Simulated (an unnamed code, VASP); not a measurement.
# Cross-check of HfS2 between VASP and the unnamed code, part 2 of 3

Aim: how closely do two programs agree when they are given the same cell, functional and k mesh? Of the first pair: The structure shown is the start of the unnamed-code relaxation below; VASP solves that cell, so the two are compared at the walk's first step.

VASP 6.6.1 and the unnamed code.

So far: Starting point; the unnamed code: relaxation, PBE with D3(BJ).

## 3. VASP: single point, PBE with D3(BJ), start cell, pair 1

Level of this step: PBE with D3(BJ); plane waves and PAW (Hf_pv, S) (VASP).

The same cell, functional, mesh and smearing now go to VASP, with its own data sets.

Lines of VASP's logs that name or quote its potential files are left out.

INCAR reads:

```
SYSTEM = HfS2
PREC = Accurate
ENCUT = 400
EDIFF = 1E-06
NELM = 120
ISMEAR = 0
SIGMA = 0.02
LREAL = .FALSE.
ALGO = Normal
GGA = PE
IVDW = 12
NBANDS = 56
LASPH = .TRUE.
LORBIT = 11
LWAVE = .FALSE.
LCHARG = .FALSE.
ISIF = 2
LDIPOL = .TRUE.
IDIPOL = 3
DIPOL = 0.5 0.5 0.282
LVHAR = .TRUE.
GGA_COMPAT = .FALSE.
EFERMI = MIDGAP
NELMDL = -8
KPAR = 2
```

POSCAR reads:

```
HfS2
1.0
    3.6299990000      0.0000000000      0.0000000000
   -1.8149990000      3.1436710000      0.0000000000
    0.0000000000      0.0000000000     64.6999620000
Hf S
4 8
Direct
    0.0000000000      0.0000000000      0.1460586793
    0.0000000000      0.0000000000      0.2364761358
    0.0000000000      0.0000000000      0.3268935923
    0.0000000000      0.0000000000      0.4173110488
    0.3333332945      0.6666667727      0.1684700835
    0.6666664300      0.3333332273      0.1236478315
    0.3333332945      0.6666667727      0.2588875400
    0.6666664300      0.3333332273      0.2140652880
    0.3333332945      0.6666667727      0.3493044401
    0.6666664300      0.3333332273      0.3044821881
    0.3333332945      0.6666667727      0.4397218966
    0.6666664300      0.3333332273      0.3948996446
```

KPOINTS reads:

```
Automatic mesh
0
Gamma
9 9 1
0 0 0
```

Potentials, in the order of the species: Hf_pv and S (PBE family, release 64).

On the command line:

```console
$ mpirun -np 2 vasp_std
```

Numbers of over 12 decimals in the logs are rounded to 6 here.

Output:

```text
[banner, memory and clock lines left out]
running    2 mpi-ranks, on    1 nodes
 distrk:  each k-point on    1 cores,    2 groups
 distr:  one band on    1 cores,    1 groups

 POSCAR found type information on POSCAR HfS
 POSCAR found :  2 types and      12 ions
 LDA part: xc-table for (Slater+PW92), standard interpolation
|                                                                             |
|           W    W    AA    RRRRR   N    N  II  N    N   GGGG   !!!           |
|           W    W   A  A   R    R  NN   N  II  NN   N  G    G  !!!           |
|           W    W  A    A  R    R  N N  N  II  N N  N  G       !!!           |
|           W WW W  AAAAAA  RRRRR   N  N N  II  N  N N  G  GGG   !            |
|           WW  WW  A    A  R   R   N   NN  II  N   NN  G    G                |
|           W    W  A    A  R    R  N    N  II  N    N   GGGG   !!!           |
|                                                                             |
|     One of the lattice vectors is very long (>50 A), but AMIN is rather     |
|     large. This can spoil convergence since charge sloshing might occur     |
|     along the long lattice vector. If problems with convergence are         |
|     observed, try to decrease AMIN to a smaller value (e.g. 0.01).          |
|     Note: This warning only applies if the self-consistency cycle is        |
|     used.                                                                   |
|                                                                             |

 POSCAR, INCAR and KPOINTS ok, starting setup
 FFT: planning ... GRIDC
 FFT: planning ... GRID_SOFT
 FFT: planning ... GRID
 WAVECAR not read
 entering main loop
       N       E                     dE             d eps       ncg     rms          rms(c)
DAV:   1     0.553695588674E+03    0.55370E+03   -0.34705E+04  1696   0.100E+03
DAV:   2    -0.278333012832E+02   -0.58153E+03   -0.56982E+03  1800   0.246E+02
DAV:   3    -0.966046290478E+02   -0.68771E+02   -0.68175E+02  1568   0.782E+01
DAV:   4    -0.988162132880E+02   -0.22116E+01   -0.22006E+01  1696   0.164E+01
DAV:   5    -0.988941391864E+02   -0.77926E-01   -0.77867E-01  1768   0.298E+00
DAV:   6    -0.988964535809E+02   -0.23144E-02   -0.23138E-02  1712   0.542E-01
DAV:   7    -0.988965738837E+02   -0.12030E-03   -0.12030E-03  1880   0.110E-01
DAV:   8    -0.988965764816E+02   -0.25979E-05   -0.25978E-05  1576   0.162E-02    0.976E+01
DAV:   9    -0.919351260589E+02    0.69615E+01   -0.21102E+01  1440   0.129E+01    0.693E+01
DAV:  10    -0.920507949606E+02   -0.11567E+00   -0.98938E+00  1552   0.107E+01    0.103E+01
DAV:  11    -0.915890028493E+02    0.46179E+00   -0.20232E+00  1432   0.505E+00    0.599E+00
DAV:  12    -0.915811520506E+02    0.78508E-02   -0.38332E-01  1728   0.190E+00    0.264E+00
DAV:  13    -0.915766898868E+02    0.44622E-02   -0.56488E-02  1456   0.704E-01    0.116E+00
DAV:  14    -0.915754161119E+02    0.12738E-02   -0.12703E-02  1560   0.359E-01    0.371E-01
[...]
DAV:  24    -0.915758415252E+02   -0.42992E-04   -0.94062E-07   952   0.179E-03    0.236E-03
DAV:  25    -0.915758472675E+02   -0.57423E-05   -0.82102E-08   760   0.868E-04    0.162E-03
DAV:  26    -0.915758539427E+02   -0.66752E-05   -0.41845E-08   752   0.569E-04    0.128E-03
DAV:  27    -0.915758681828E+02   -0.14240E-04   -0.15705E-07   800   0.810E-04    0.288E-03
DAV:  28    -0.915758694434E+02   -0.12605E-05   -0.10119E-07   824   0.596E-04    0.145E-03
DAV:  29    -0.915758721686E+02   -0.27253E-05   -0.49549E-08   752   0.581E-04    0.833E-04
DAV:  30    -0.915758737911E+02   -0.16225E-05   -0.22219E-08   744   0.358E-04    0.806E-04
DAV:  31    -0.915758745570E+02   -0.76588E-06   -0.10540E-08   688   0.214E-04
   1 F= -.95214424E+02 E0= -.95214424E+02  d E =0.000000E+00
```

Hardware: 2 MPI ranks of Intel Xeon Platinum 8559C (Emerald Rapids), shared host.

From OUTCAR (step 3):

```text
ion  position               nearest neighbor table
   1  0.000  0.000  0.146-   6 2.55   6 2.55   6 2.55   5 2.55   5 2.55   5 2.55
   2  0.000  0.000  0.236-   8 2.55   8 2.55   8 2.55   7 2.55   7 2.55   7 2.55
   3  0.000  0.000  0.327-   9 2.55   9 2.55   9 2.55  10 2.55  10 2.55  10 2.55
   4  0.000  0.000  0.417-  11 2.55  11 2.55  11 2.55  12 2.55  12 2.55  12 2.55
   5  0.333  0.667  0.168-   1 2.55   1 2.55   1 2.55
   6  0.667  0.333  0.124-   1 2.55   1 2.55   1 2.55
   7  0.333  0.667  0.259-   2 2.55   2 2.55   2 2.55
   8  0.667  0.333  0.214-   2 2.55   2 2.55   2 2.55
   9  0.333  0.667  0.349-   3 2.55   3 2.55   3 2.55
  10  0.667  0.333  0.304-   3 2.55   3 2.55   3 2.55
  11  0.333  0.667  0.440-   4 2.55   4 2.55   4 2.55
  12  0.667  0.333  0.395-   4 2.55   4 2.55   4 2.55

  LATTYP: Found a hexagonal cell.
 ALAT       =     3.6299990000
 C/A-ratio  =    17.8236859018

 Subroutine GETGRP returns: Found 12 space group operations
 (whereof  6 operations were pure point group operations)

The static configuration has the point symmetry C_3v.
 The point group associated with its full space group is D_3d.

 Found     12 irreducible k-points:

   k-points           NKPTS =     12   k-points in BZ     NKDIM =     12   number of bands    NBANDS=     56

   dimension x,y,z NGX =    24 NGY =   24 NGZ =  432
   dimension x,y,z NGXF=    48 NGYF=   48 NGZF=  864

   ENCUT  =  400.0 eV  29.40 Ry    5.42 a.u.   5.92  5.92105.51*2*pi/ulx,y,z

   NELECT =      88.0000    total number of electrons

 k-points in reciprocal lattice and weights: Automatic mesh
   0.00000000  0.00000000  0.00000000       0.012
   0.11111111  0.00000000  0.00000000       0.074
   0.22222222 -0.00000000  0.00000000       0.074
   0.33333333  0.00000000  0.00000000       0.074
   0.44444444 -0.00000000  0.00000000       0.074
   0.11111111  0.11111111  0.00000000       0.074
   0.22222222  0.11111111  0.00000000       0.148
   0.33333333  0.11111111  0.00000000       0.148
   0.44444444  0.11111111  0.00000000       0.074
   0.22222222  0.22222222  0.00000000       0.074
   0.33333333  0.22222222  0.00000000       0.148
   0.33333333  0.33333333  0.00000000       0.025

 dipolmoment           0.000000      0.000000      0.000010 electrons x Angstroem

 average (electrostatic) potential at core
       1 -45.3583       2 -45.3573       3 -45.3572       4 -45.3582       5 -93.2867
       6 -93.2507       7 -93.2891       8 -93.2891       9 -93.2890      10 -93.2891
      11 -93.2506      12 -93.2866

 E-fermi :  -2.2894

 k-point     1 :       0.0000    0.0000    0.0000
  band No.  band energies     occupation
    ...
     40      -2.9381      2.00000
     41      -2.9093      2.00000
     42      -2.9093      2.00000
     43      -2.8818      2.00000
     44      -2.8818      2.00000
     45      -0.8543      0.00000
     46      -0.8543      0.00000
     47      -0.8392      0.00000
     48      -0.8392      0.00000
     49      -0.8238      0.00000
    ...

 k-point     2 :       0.1111    0.0000    0.0000
  band No.  band energies     occupation
    ...
     40      -3.2797      2.00000
     41      -3.2206      2.00000
     42      -3.2148      2.00000
     43      -3.1833      2.00000
     44      -2.8852      2.00000
     45      -0.8667      0.00000
     46      -0.8464      0.00000
     47      -0.8275      0.00000
     48      -0.8181      0.00000
     49      -0.4450      0.00000
    ...

 k-point     3 :       0.2222   -0.0000    0.0000
  band No.  band energies     occupation
    ...
     40      -3.6476      2.00000
     41      -3.6470      2.00000
     42      -3.4778      2.00000
     43      -3.2634      2.00000
     44      -3.0846      2.00000
     45      -1.1659      0.00000
     46      -1.1558      0.00000
     47      -1.1376      0.00000
     48      -1.1160      0.00000
     49       0.2526      0.00000
    ...

 Edisp (eV)   -3.63855

  Total      -2.79490    -2.79490    -1.66712    -0.00000     0.00000    -0.00000
  in kB      -6.06497    -6.06497    -3.61768    -0.00000     0.00000    -0.00000
  external pressure =       -5.25 kB  Pullay stress =        0.00 kB

  energy-cutoff  :      400.00
  volume of cell :      738.33
      direct lattice vectors                 reciprocal lattice vectors
     3.629999000  0.000000000  0.000000000     0.275482170  0.159049679  0.000000000
    -1.814999000  3.143671000  0.000000000     0.000000000  0.318099445  0.000000000
     0.000000000  0.000000000 64.699962000     0.000000000  0.000000000  0.015455960

 POSITION                                       TOTAL-FORCE (eV/Angst)
 -----------------------------------------------------------------------------------
      0.00000      0.00000      9.44999         0.000000      0.000000      0.036610
      0.00000      0.00000     15.30000         0.000000      0.000000      0.002443
      0.00000      0.00000     21.15000        -0.000000     -0.000000     -0.002443
      0.00000      0.00000     27.00001         0.000000      0.000000     -0.036610
     -0.00000      2.09578     10.90001         0.000000      0.000000     -0.072905
      1.81500      1.04789      8.00001         0.000000      0.000000      0.072772
     -0.00000      2.09578     16.75001         0.000000     -0.000000     -0.083318
      1.81500      1.04789     13.85002         0.000000      0.000000      0.085527
     -0.00000      2.09578     22.59998         0.000000      0.000000     -0.085527
      1.81500      1.04789     19.69999        -0.000000      0.000000      0.083318
     -0.00000      2.09578     28.44999        -0.000000      0.000000     -0.072772
      1.81500      1.04789     25.54999        -0.000000      0.000000      0.072905
 -----------------------------------------------------------------------------------
    total drift:                                0.002098     -0.000000      0.000436

  FREE ENERGIE OF THE ION-ELECTRON SYSTEM (eV)
  ---------------------------------------------------
  free  energy   TOTEN  =       -95.2144238280 eV

  energy  without entropy=      -95.2144238280  energy(sigma->0) =      -95.21442383

 vacuum level on the upper side and lower side of the slab         3.468         3.468

 total charge
# of ion       s       p       d       tot
------------------------------------------
    1        0.310   6.521   1.428   8.259
    2        0.310   6.520   1.431   8.260
    3        0.310   6.520   1.431   8.260
    4        0.310   6.521   1.428   8.259
    5        1.342   2.426   0.000   3.768
    6        1.341   2.427   0.000   3.769
    7        1.342   2.425   0.000   3.768
    8        1.342   2.425   0.000   3.768
    9        1.342   2.425   0.000   3.768
   10        1.342   2.425   0.000   3.768
   11        1.341   2.427   0.000   3.769
   12        1.342   2.426   0.000   3.768
--------------------------------------------------
tot         11.977  45.489   5.717  63.183

[... 3 further parts left out ...]
```

Harder data sets than Hf_pv exist (the GW ones), and pressures, volumes and forces can shift noticeably with them.

## 4. Differences

Known differences besides the potentials themselves: the unnamed code cuts the interaction across the vacuum, VASP repeats the sheet with a dipole correction (LDIPOL); the data sets hold 152 valence electrons in the unnamed code (on its PAW soft_1 files) and 88 in VASP; the unnamed code takes its cutoff from its data sets, VASP runs at 400 eV. Total energies have different zeros and are not compared.

Forces on 7 of the 12 atoms, those with the largest forces and the largest differences (eV/Å; atoms numbered as in POSCAR):

```
atom       unnamed x, y, z          VASP x, y, z
  S5  0.000, 0.000, -0.008  0.000, 0.000, -0.073
  S7  0.000, 0.000, -0.019  0.000, 0.000, -0.083
  S8   0.000, 0.000, 0.021   0.000, 0.000, 0.086
  S9  0.000, 0.000, -0.021  0.000, 0.000, -0.086
 S10   0.000, 0.000, 0.019   0.000, 0.000, 0.083
 S11  0.000, 0.000, -0.008  0.000, 0.000, -0.073
 S12   0.000, 0.000, 0.008   0.000, 0.000, 0.073
```

The forces differ by 31 meV/Å r.m.s., where the r.m.s. force is 0.011 eV/Å in the unnamed code and 0.038 eV/Å in VASP: the atoms lie near their places of rest in the unnamed code, so a percentage would say little (all taken over all components). Where the cell holds vacuum, a pressure given here is an average over it and none of the material.

## 5. The unnamed code: relaxation, PBE with D3(BJ)

This run makes the geometry at which the two programs are then compared.

The structure compared here is the end of the unnamed-code relaxation.

This is the run of step 2 again, met here at its other cell.

## 6. VASP: single point, PBE with D3(BJ), relaxed cell, pair 2

The same cell, functional, mesh and smearing now go to VASP, with its own data sets.

INCAR is that of step 3.

POSCAR reads:

```
HfS2
1.0
    3.6092520113      0.0000000000      0.0000000000
   -1.8046260056      3.1257039304      0.0000000000
    0.0000000000      0.0000000000     64.6999618000
Hf S
4 8
Direct
    0.0000000000      0.0000000000      0.1477197858
    0.0000000000      0.0000000000      0.2370815757
    0.0000000000      0.0000000000      0.3262881541
    0.0000000000      0.0000000000      0.4156499440
    0.3333333333      0.6666666667      0.1702200174
    0.6666666667      0.3333333333      0.1251676410
    0.3333333333      0.6666666667      0.2595711048
    0.6666666667      0.3333333333      0.2145897617
    0.3333333333      0.6666666667      0.3487799681
    0.6666666667      0.3333333333      0.3037986250
    0.3333333333      0.6666666667      0.4382020888
    0.6666666667      0.3333333333      0.3931497124
```

KPOINTS is that of step 3.

On the command line:

```console
$ mpirun -np 2 vasp_std
```

Output:

```text
[banner, memory and clock lines left out]
running    2 mpi-ranks, on    1 nodes
[...]
LDA part: xc-table for (Slater+PW92), standard interpolation
 [... a notice as in an earlier step ...]

 POSCAR, INCAR and KPOINTS ok, starting setup
[...]
entering main loop
       N       E                     dE             d eps       ncg     rms          rms(c)
DAV:   1     0.550453971628E+03    0.55045E+03   -0.34890E+04  1688   0.100E+03
DAV:   2    -0.274287174202E+02   -0.57788E+03   -0.56578E+03  1808   0.244E+02
DAV:   3    -0.963379999164E+02   -0.68909E+02   -0.67944E+02  1568   0.781E+01
DAV:   4    -0.985962968550E+02   -0.22583E+01   -0.22472E+01  1704   0.163E+01
[...]
DAV:  29    -0.915110235450E+02   -0.24802E-05   -0.33951E-08   728   0.519E-04    0.826E-04
DAV:  30    -0.915110258094E+02   -0.22644E-05   -0.29299E-08   760   0.349E-04    0.634E-04
DAV:  31    -0.915110261811E+02   -0.37167E-06   -0.39297E-09   672   0.173E-04
   1 F= -.95235869E+02 E0= -.95235869E+02  d E =0.000000E+00
```

OUTCAR, selected parts (step 6):

```text
 Edisp (eV)   -3.72484

  Total      -1.01844    -1.01844    -0.86700    -0.00000     0.00000    -0.00000
  in kB      -2.23551    -2.23551    -1.90310    -0.00000     0.00000    -0.00000
  external pressure =       -2.12 kB  Pullay stress =        0.00 kB

 POSITION                                       TOTAL-FORCE (eV/Angst)
 -----------------------------------------------------------------------------------
      0.00000      0.00000      9.55746        -0.000000     -0.000000     -0.001429
      0.00000      0.00000     15.33917         0.000000     -0.000000     -0.000529
      0.00000      0.00000     21.11083         0.000000     -0.000000      0.000529
      0.00000      0.00000     26.89254         0.000000      0.000000      0.001429
     -0.00000      2.08380     11.01323        -0.000000      0.000000     -0.064314
      1.80463      1.04190      8.09834        -0.000000     -0.000000      0.065457
     -0.00000      2.08380     16.79424        -0.000000      0.000000     -0.065570
      1.80463      1.04190     13.88395         0.000000     -0.000000      0.065506
     -0.00000      2.08380     22.56605        -0.000000      0.000000     -0.065506
      1.80463      1.04190     19.65576         0.000000     -0.000000      0.065570
     -0.00000      2.08380     28.35166         0.000000      0.000000     -0.065457
      1.80463      1.04190     25.43677         0.000000     -0.000000      0.064314
 -----------------------------------------------------------------------------------
    total drift:                               -0.000000      0.000000     -0.000437

  FREE ENERGIE OF THE ION-ELECTRON SYSTEM (eV)
  ---------------------------------------------------
  free  energy   TOTEN  =       -95.2358689700 eV

  energy  without entropy=      -95.2358689700  energy(sigma->0) =      -95.23586897

[... 1 part as in an earlier step ...]

[... 2 further parts left out ...]
[key lines of the parts left out:]
E-fermi :  -2.2546
```

The run ends at a pressure of -0.21 GPa, with forces up to 0.066 eV/Å.

## 7. Comparison

What differs besides the data sets and the points named for the pairs above, as far as they apply: the data sets hold 152 valence electrons in the unnamed code (on its PAW soft_1 files) and 88 in VASP. Total energies have different zeros and are not compared.

Compared:

```
              quantity  unnamed  VASP  difference
gap on the k mesh (eV)   1.096  1.114      -0.018
```

Forces on 7 of the 12 atoms, those with the largest forces and the largest differences (eV/Å; atoms numbered as in POSCAR):

```
atom       unnamed x, y, z          VASP x, y, z
  S6   0.000, 0.000, 0.001   0.000, 0.000, 0.065
  S7   0.000, 0.000, 0.000  0.000, 0.000, -0.066
  S8   0.000, 0.000, 0.000   0.000, 0.000, 0.066
  S9   0.000, 0.000, 0.000  0.000, 0.000, -0.066
 S10   0.000, 0.000, 0.000   0.000, 0.000, 0.066
 S11  0.000, 0.000, -0.001  0.000, 0.000, -0.065
 S12  0.000, 0.000, -0.001   0.000, 0.000, 0.064
```

The forces differ by 31 meV/Å r.m.s., where the r.m.s. force is 0.000 eV/Å in the unnamed code and 0.031 eV/Å in VASP: the atoms lie near their places of rest in the unnamed code, so a percentage would say little (all taken over all components). A gap on the mesh is an upper bound, since the band edges may lie between its points; neither run holds spin-orbit coupling, which can move the band edges of a compound of Hf. Where the cell holds vacuum, a pressure given here is an average over it and none of the material.

## 8. The unnamed code: relaxation, PBE with D3(BJ)

This run makes the geometry at which the two programs are then compared.

The structure compared here is the end of the unnamed-code relaxation.

input.yaml reads:

```yaml
crystal:
  lattice:
    - [3.6092520113, 0.0, 0.0]
    - [-1.8046260056, 3.1257039304, 0.0]
    - [0.0, 0.0, 64.6999618]
  atoms:
    - { symbol: Hf, position: [0.0, 0.0, 0.1477197858] }
    - { symbol: S, position: [0.3333333333, 0.6666666667, 0.1702200174] }
    - { symbol: S, position: [0.6666666667, 0.3333333333, 0.125167641] }
    - { symbol: Hf, position: [0.0, 0.0, 0.2370815757] }
    - { symbol: S, position: [0.3333333333, 0.6666666667, 0.2595711048] }
    - { symbol: S, position: [0.6666666667, 0.3333333333, 0.2145897617] }
    - { symbol: Hf, position: [0.0, 0.0, 0.3262881541] }
    - { symbol: S, position: [0.3333333333, 0.6666666667, 0.3487799681] }
    - { symbol: S, position: [0.6666666667, 0.3333333333, 0.303798625] }
    - { symbol: Hf, position: [0.0, 0.0, 0.415649944] }
    - { symbol: S, position: [0.3333333333, 0.6666666667, 0.4382020888] }
    - { symbol: S, position: [0.6666666667, 0.3333333333, 0.3931497124] }
  periodic: [true, true, false]
kpoints:
  mp_grid: { grid: [9, 9, 1] }
hamiltonian:
  xc: pbe
  dispersion: d3bj
  pseudopotentials: { kind: paw, paw: { folder: soft_1 } }
scf:
  occupations: { method: fixed }
output:
  forces: true
  stress: true
  eigenvalues: true
relax:
  adjacent_minimum: "off"
  f_tol: 0.001
  max_steps: 60
  cell: { stress_2d_tol: 0.002 }
```

On the command line:

```console
$ dft run input.yaml --threads 8 --pin off --max-ram 20480MiB --backend cpu --events-out ev --progress --plain --runs-dir out
```

Output:

```text
[...]
Crystal: 12 atoms, lattice volume = 729.910 Å³
Basis set: ecut = 420 eV, 14065 PW (Γ), exchange–correlation on 50×50×900 points (8 copies of the dense FFT grid, shifted against one another)
Bands: 92, of which v1, the nominal top of the filled ones, is band 76 counted from 1 (75 counted from 0)
Symmetry: 12 space group operations
[...]
k-points: 12 of 81
[...]
- { symbol: S, position: [0.333333, 0.666667, 0.259589] }
    - { symbol: S, position: [0.666667, 0.333333, 0.214611] }
    - { symbol: Hf, position: [0, 0, 0.326269] }
    - { symbol: S, position: [0.333333, 0.666667, 0.348759] }
    - { symbol: S, position: [0.666667, 0.333333, 0.303781] }
    - { symbol: Hf, position: [0, 0, 0.415582] }
    - { symbol: S, position: [0.333333, 0.666667, 0.438133] }
    - { symbol: S, position: [0.666667, 0.333333, 0.393082] }
[key lines of the parts left out:]
SCF converged after 14 iterations
Free energy (F): -70127.726925 eV
Fermi energy:    -6.304231 eV
P = ½ c Tr σ = 0.0014 N/m
```

Run time: 69 s. Hardware: 8 threads of Arm Neoverse V2, shared host; peak memory 2.9 GiB.

(Continued in part 3 of 3.)

[Lines on the potential files, build, host, timing and source positions are cut from VASP's logs without a mark.]

[Logs are printed without paths, hosts, clocks, repeated set-up lines and the standing remarks that a program may print on its own settings, such as how far it seeks lower states.]

[Hosts, paths, dates, database ids (printed as entryN), source tags and the programs' standing remarks are cut or masked in the printed files.]

[VASP runs that did not converge can be left out without a line of their own.]
